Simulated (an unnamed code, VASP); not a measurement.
# Cross-check of CrTe2 between VASP and the unnamed code, part 2 of 3

Aim: how closely do two programs agree when they are given the same cell, functional and k mesh? The cell is taken from a series of runs on this material, whose earlier steps may have relaxed, scaled, displaced or heated it; both programs get it as it stands.

VASP 6.6.1 and the unnamed code.

So far: Set-up; the unnamed code: zone-centre phonons, PBEsol.

## Step 3: VASP: zone-centre phonons, PBEsol

Level of this step: PBEsol, no spin polarisation; plane waves and PAW (Cr_pv, Te) (VASP).

The same cell, functional and mesh now go to VASP, with its own data sets.

Lines of VASP's logs that name or quote its potential files are left out.

INCAR

```
SYSTEM = CrTe2
PREC = Accurate
ENCUT = 500
EDIFF = 1E-08
NELM = 120
ISMEAR = 0
SIGMA = 0.01
LREAL = .FALSE.
ALGO = Normal
GGA = PS
NBANDS = 18
LASPH = .TRUE.
LORBIT = 11
LWAVE = .FALSE.
LCHARG = .FALSE.
ISIF = 2
IBRION = 8
LEPSILON = .TRUE.
GGA_COMPAT = .FALSE.
EFERMI = MIDGAP
NELMDL = -8
KPAR = 2
```

POSCAR

```
CrTe2
1.0
    3.4144139457      0.0000000000      0.0000000000
   -1.7072069728      2.9569692160      0.0000000000
    0.0000000000      0.0000000000     31.0000000000
Cr Te
1 2
Direct
    0.3333333333      0.6666666667      0.3225806452
    0.6666666666      0.3333333334      0.3773638956
    0.6666666666      0.3333333334      0.2677973947
```

KPOINTS

```
Automatic mesh
0
Gamma
12 12 1
0 0 0
```

PAW data sets: Cr_pv and Te (PBE family, release 64).

Started as:

```console
$ mpirun -np 2 vasp_std
```

What it wrote:

```text
[banner, memory and clock lines left out]
running    2 mpi-ranks, on    1 nodes
 distrk:  each k-point on    1 cores,    2 groups
 distr:  one band on    1 cores,    1 groups

 POSCAR found type information on POSCAR CrTe
 POSCAR found :  2 types and       3 ions
|                                                                             |
|               ----> ADVICE to this user running VASP <----                  |
|                                                                             |
|     You enforced a specific xc type in the INCAR file but a different       |
|     [... a line on the potential file left out ...]
|     I HOPE YOU KNOW WHAT YOU ARE DOING!                                     |
|                                                                             |

 LDA part: xc-table for (Slater+PW92), standard interpolation
 POSCAR, INCAR and KPOINTS ok, starting setup
 FFT: planning ... GRIDC
 FFT: planning ... GRID_SOFT
 FFT: planning ... GRID
 WAVECAR not read
 entering main loop
       N       E                     dE             d eps       ncg     rms          rms(c)
DAV:   1     0.131774168508E+03    0.13177E+03   -0.10241E+04   884   0.930E+02
DAV:   2    -0.102720911716E+02   -0.14205E+03   -0.14005E+03   906   0.225E+02
DAV:   3    -0.191603412353E+02   -0.88883E+01   -0.88495E+01   912   0.541E+01
DAV:   4    -0.194127404118E+02   -0.25240E+00   -0.25228E+00   982   0.882E+00
DAV:   5    -0.194175163824E+02   -0.47760E-02   -0.47758E-02  1058   0.119E+00
DAV:   6    -0.194176787779E+02   -0.16240E-03   -0.16239E-03  1030   0.174E-01
DAV:   7    -0.194176850863E+02   -0.63084E-05   -0.63084E-05  1080   0.330E-02
DAV:   8    -0.194176853616E+02   -0.27524E-06   -0.27511E-06  1018   0.636E-03    0.165E+01
DAV:   9    -0.259283039296E+02   -0.65106E+01   -0.10198E+02   756   0.629E+01    0.307E+01
DAV:  10    -0.179660842432E+02    0.79622E+01   -0.77476E+01   842   0.687E+01    0.836E+00
DAV:  11    -0.177056032840E+02    0.26048E+00   -0.26182E+00   724   0.926E+00    0.452E+00
DAV:  12    -0.175460997970E+02    0.15950E+00   -0.60051E-01   760   0.509E+00    0.243E+00
DAV:  13    -0.175269438376E+02    0.19156E-01   -0.88315E-02   762   0.187E+00    0.112E+00
DAV:  14    -0.175263584188E+02    0.58542E-03   -0.15334E-02   770   0.748E-01    0.303E-01
[...]
DAV:  25    -0.175270434730E+02   -0.30625E-05   -0.47373E-08   686   0.895E-04    0.803E-04
DAV:  26    -0.175270448575E+02   -0.13846E-05   -0.36705E-08   658   0.107E-03    0.624E-04
DAV:  27    -0.175270456085E+02   -0.75096E-06   -0.11828E-08   636   0.525E-04    0.652E-04
DAV:  28    -0.175270460001E+02   -0.39161E-06   -0.33172E-09   630   0.443E-04    0.336E-04
DAV:  29    -0.175270461051E+02   -0.10496E-06   -0.83637E-10   464   0.251E-04    0.846E-05
DAV:  30    -0.175270461580E+02   -0.52961E-07    0.27187E-10   442   0.102E-04    0.960E-05
DAV:  31    -0.175270461762E+02   -0.18213E-07    0.60127E-10   418   0.763E-05    0.445E-05
DAV:  32    -0.175270461819E+02   -0.56498E-08    0.70510E-10   398   0.345E-05
   1 F= -.17527046E+02 E0= -.17527046E+02  d E =0.000000E+00
 Linear response reoptimize wavefunctions to high precision
DAV:   1    -0.175270461855E+02   -0.36080E-08    0.73724E-10   446   0.221E-05
DAV:   2    -0.175270461855E+02    0.54570E-11    0.74056E-10   416   0.111E-05
 Linear response G [H, r] |phi>, progress :
  Direction:   1
       N       E                     dE             d eps       ncg     rms
RMM:   1    -0.129115603555E+03   -0.12912E+03   -0.43276E+03  1012   0.849E+02
RMM:   2    -0.126860310329E+03    0.22553E+01   -0.54730E+01  1232   0.423E+01
RMM:   3    -0.127234432047E+03   -0.37412E+00   -0.57428E+00  1381   0.104E+01
RMM:   4    -0.127265074093E+03   -0.30642E-01   -0.28100E-01  1384   0.250E+00
RMM:   5    -0.127266927597E+03   -0.18535E-02   -0.21976E-02  1457   0.669E-01
RMM:   6    -0.127266949176E+03   -0.21578E-04   -0.20262E-03  1519   0.185E-01
[...]
RMM:  13    -0.226188191789E+00   -0.50299E-04   -0.26862E-04  1216   0.256E-02    0.453E-03
RMM:  14    -0.226180532150E+00    0.76596E-05    0.33995E-05  1211   0.108E-02    0.363E-03
RMM:  15    -0.226232669379E+00   -0.52137E-04   -0.10968E-04  1213   0.866E-03    0.219E-03
RMM:  16    -0.226222641513E+00    0.10028E-04    0.19288E-05  1232   0.335E-03    0.151E-03
RMM:  17    -0.226224527716E+00   -0.18862E-05   -0.39892E-05  1217   0.259E-03    0.123E-03
RMM:  18    -0.226218091706E+00    0.64360E-05   -0.31487E-05  1213   0.108E-03    0.348E-04
RMM:  19    -0.226209562245E+00    0.85295E-05   -0.46785E-05  1210   0.872E-04    0.301E-04
RMM:  20    -0.226204841322E+00    0.47209E-05   -0.27000E-06  1172   0.411E-04    0.268E-04
RMM:  21    -0.226205988584E+00   -0.11473E-05   -0.18855E-05  1103   0.263E-04    0.321E-05
RMM:  22    -0.226205865602E+00    0.12298E-06   -0.16005E-05  1023   0.195E-04    0.650E-05
RMM:  23    -0.226204782237E+00    0.10834E-05   -0.38218E-06   730   0.119E-04    0.127E-05
RMM:  24    -0.226204977682E+00   -0.19545E-06   -0.24643E-06   672   0.117E-04    0.188E-05
RMM:  25    -0.226204642400E+00    0.33528E-06   -0.10911E-06   518   0.105E-04    0.949E-06
 change of polarisation eV/A/(eV/A) component  3 :    -0.000     0.000     0.430
 dielectric tensor                  component  3 :    -0.000     0.000     1.248
[...]
RMM:  21    -0.761313975566E+00   -0.27454E-07   -0.24004E-07  4653   0.595E-05    0.330E-06
RMM:  22    -0.761313943947E+00    0.31619E-07   -0.23358E-07  4344   0.545E-05    0.574E-06
RMM:  23    -0.761313935192E+00    0.87548E-08   -0.14751E-07  3585   0.497E-05    0.814E-06
RMM:  24    -0.761313947177E+00   -0.11985E-07   -0.10492E-07  3253   0.460E-05    0.631E-06
RMM:  25    -0.761313944050E+00    0.31274E-08   -0.66539E-08  3141   0.435E-05    0.731E-06
 first order change of Fermi-energy  -0.33193E-03
 force on displaced ion       1 direction 1 : -11.966   0.001   0.000
 Born effective charge ion    1 direction 1 :  -4.246   0.002   0.000
 Linear response progress:
  Degree of freedom:   2/  4
       N       E                     dE             d eps       ncg     rms          rms(c)
RMM:   1    -0.752047641317E+00   -0.75205E+00   -0.34764E+01   742   0.124E+02
RMM:   2    -0.840959843070E+00   -0.88912E-01   -0.11901E-01  1020   0.286E+00    0.167E-01
RMM:   3    -0.841690412638E+00   -0.73057E-03   -0.14067E-02  1144   0.542E-01    0.139E-01
RMM:   4    -0.841751621225E+00   -0.61209E-04   -0.55940E-04  1173   0.152E-01    0.875E-02
RMM:   5    -0.841294509933E+00    0.45711E-03   -0.42424E-04  1145   0.137E-01    0.253E-02
RMM:   6    -0.841177971109E+00    0.11654E-03   -0.17904E-05  1213   0.315E-02    0.171E-02
RMM:   7    -0.841068411475E+00    0.10956E-03   -0.12264E-05  1081   0.293E-02    0.250E-02
RMM:   8    -0.840995254419E+00    0.73157E-04   -0.50993E-06  1066   0.235E-02    0.465E-03
RMM:   9    -0.840972430631E+00    0.22824E-04    0.18942E-06  1293   0.827E-03    0.137E-03
RMM:  10    -0.840973508145E+00   -0.10775E-05    0.20644E-06  1369   0.256E-03    0.676E-04
RMM:  11    -0.840965091674E+00    0.84165E-05    0.81722E-07  1241   0.111E-03    0.196E-04
RMM:  12    -0.840963869286E+00    0.12224E-05   -0.33291E-07  1326   0.452E-04    0.780E-05
RMM:  13    -0.840963756952E+00    0.11233E-06    0.32948E-07  1219   0.343E-04    0.443E-05
RMM:  14    -0.840964354672E+00   -0.59772E-06   -0.17250E-07  1279   0.228E-04    0.264E-05
RMM:  15    -0.840964342154E+00    0.12518E-07    0.10810E-07  1321   0.148E-04    0.188E-05
RMM:  16    -0.840964208555E+00    0.13360E-06    0.58790E-08  1292   0.113E-04    0.850E-06
RMM:  17    -0.840964228227E+00   -0.19672E-07   -0.15107E-07  1390   0.813E-05    0.717E-06
RMM:  18    -0.840964256335E+00   -0.28108E-07   -0.32570E-09  1325   0.667E-05    0.298E-06
RMM:  19    -0.840964260493E+00   -0.41580E-08    0.40789E-08  1380   0.551E-05    0.131E-06
 first order change of Fermi-energy   0.34809E-04
 force on displaced ion       1 direction 3 :   0.000   0.000 -19.041
 Born effective charge ion    1 direction 3 :  -0.000   0.000  -0.198
 Linear response progress:
  Degree of freedom:   3/  4
       N       E                     dE             d eps       ncg     rms          rms(c)
RMM:   1    -0.362287253611E-01   -0.36229E-01    0.21906E-02  6321   0.114E+00
RMM:   2    -0.355900721957E-01    0.63865E-03   -0.17717E-03  4373   0.269E-01    0.663E-02
RMM:   3    -0.356182682405E-01   -0.28196E-04   -0.12135E-04  4443   0.701E-02    0.332E-02
RMM:   4    -0.356251632792E-01   -0.68950E-05   -0.16900E-05  5010   0.274E-02    0.184E-02
RMM:   5    -0.356342604733E-01   -0.90972E-05   -0.50973E-06  5013   0.155E-02    0.306E-03
RMM:   6    -0.356276193843E-01    0.66411E-05   -0.66901E-07  5185   0.489E-03    0.186E-03
RMM:   7    -0.356264425713E-01    0.11768E-05   -0.27397E-07  4628   0.240E-03    0.171E-03
RMM:   8    -0.356252024415E-01    0.12401E-05   -0.19247E-07  4580   0.125E-03    0.900E-04
RMM:   9    -0.356244867848E-01    0.71566E-06   -0.82192E-08  5989   0.507E-04    0.193E-04
RMM:  10    -0.356243070029E-01    0.17978E-06    0.93892E-08  5508   0.171E-04    0.152E-04
RMM:  11    -0.356245167419E-01   -0.20974E-06    0.45429E-08  5540   0.860E-05    0.538E-05
RMM:  12    -0.356244952815E-01    0.21460E-07    0.41117E-08  5796   0.445E-05    0.606E-06
RMM:  13    -0.356245143301E-01   -0.19049E-07    0.63784E-09  5930   0.283E-05    0.129E-05
RMM:  14    -0.356245142450E-01    0.85141E-10    0.12544E-08  5440   0.241E-05    0.132E-06
 first order change of Fermi-energy   0.12185E-03
 force on displaced ion       2 direction 1 :  -5.696  -0.000   0.000
 Born effective charge ion    2 direction 1 :   2.123  -0.000   0.000
 Linear response progress:
  Degree of freedom:   4/  4
       N       E                     dE             d eps       ncg     rms          rms(c)
RMM:   1    -0.904793816360E-01   -0.90479E-01    0.64767E-02  1484   0.154E+00
RMM:   2    -0.894863044286E-01    0.99308E-03   -0.37793E-03  1131   0.370E-01    0.161E-01
RMM:   3    -0.901081641043E-01   -0.62186E-03   -0.24496E-03  1053   0.365E-01    0.298E-01
RMM:   4    -0.893001941312E-01    0.80797E-03   -0.11560E-03   996   0.277E-01    0.847E-02
RMM:   5    -0.892918800862E-01    0.83140E-05   -0.66902E-05  1065   0.593E-02    0.786E-02
RMM:   6    -0.893199885894E-01   -0.28109E-04   -0.29669E-05  1118   0.471E-02    0.168E-02
RMM:   7    -0.893253576730E-01   -0.53691E-05   -0.96103E-06  1178   0.214E-02    0.626E-03
RMM:   8    -0.893262322626E-01   -0.87459E-06   -0.68768E-07  1261   0.609E-03    0.493E-03
RMM:   9    -0.893293523772E-01   -0.31201E-05   -0.10116E-06  1098   0.332E-03    0.217E-03
RMM:  10    -0.893310667184E-01   -0.17143E-05   -0.54776E-08  1202   0.162E-03    0.135E-03
RMM:  11    -0.893333449960E-01   -0.22783E-05   -0.74251E-08  1261   0.719E-04    0.536E-04
RMM:  12    -0.893347864966E-01   -0.14415E-05   -0.36738E-08  1092   0.675E-04    0.355E-04
RMM:  13    -0.893358706256E-01   -0.10841E-05   -0.16871E-09  1183   0.371E-04    0.239E-04
RMM:  14    -0.893374683646E-01   -0.15977E-05   -0.34366E-08  1169   0.383E-04    0.133E-04
RMM:  15    -0.893375833286E-01   -0.11496E-06    0.80584E-09  1315   0.180E-04    0.109E-04
RMM:  16    -0.893377205106E-01   -0.13718E-06   -0.92750E-09  1291   0.130E-04    0.116E-04
RMM:  17    -0.893377685065E-01   -0.47996E-07    0.36532E-09  1320   0.111E-04    0.508E-05
RMM:  18    -0.893377884925E-01   -0.19986E-07    0.88778E-08  1365   0.859E-05    0.405E-05
RMM:  19    -0.893377876008E-01    0.89168E-09    0.56492E-08  1397   0.642E-05    0.868E-06
 first order change of Fermi-energy   0.10978E+01
 force on displaced ion       2 direction 3 :   0.000  -0.000 -11.321
 Born effective charge ion    2 direction 3 :   0.000   0.000   0.099
 Born effective charges drift removed
 Linear response finished
```

Hardware: 2 MPI ranks of Intel Xeon Platinum 8259CL at 2.50GHz (Skylake/Cascade Lake), shared host.

(Continued in part 3 of 3.)

[Lines on the potential files, build, host, timing and source positions are cut from VASP's logs without a mark.]

[Logs are printed without paths, hosts, clocks, repeated set-up lines and the standing remarks that a program may print on its own settings, such as how far it seeks lower states.]

[Hosts, paths, dates, database ids (printed as entryN), source tags and the programs' standing remarks are cut or masked in the printed files.]

[VASP runs that did not converge can be left out without a line of their own.]
